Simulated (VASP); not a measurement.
MnAs (relaxed from the wurtzite structure, space group P6_3/mmc): computed properties

These are PBEsol GGA, VASP's PBE PAW potentials (set 64) (plane waves; VASP) values and carry that method's errors.

- space group = P6_3/mmc (194)
- cell = a = b = 4.1960 Å, c = 4.8470 Å, α = β = 90.00°, γ = 120.00°
- volume per atom = 18.48 Å³/atom
- band gap (over mesh and band path) = none (metal, semimetal or under 0.01 eV)
- cell moment = 6.05 μB
- density = 5.84 g/cm³

```
MnAs
1.0
    4.19604     0.00000     0.00000
   -2.09802     3.63388     0.00000
    0.00000     0.00000     4.84703
Mn As
2 2
Direct
  0.33333   0.66667   0.93748
  0.66667   0.33333   0.43748
  0.33333   0.66667   0.43752
  0.66667   0.33333   0.93752
```
Starting moments (μB, in the order of the record's atoms Mn Mn As As): 3.0 3.0 -0.1 -0.1.

The structure was generated: MnAs was put into the wurtzite type (P6_3mc), which need not be its known phase. It was relaxed first, which changed the volume by -30 %. The relaxed cell has space group P6_3/mmc. Symmetry was kept, so distortions that lower it aren't found.
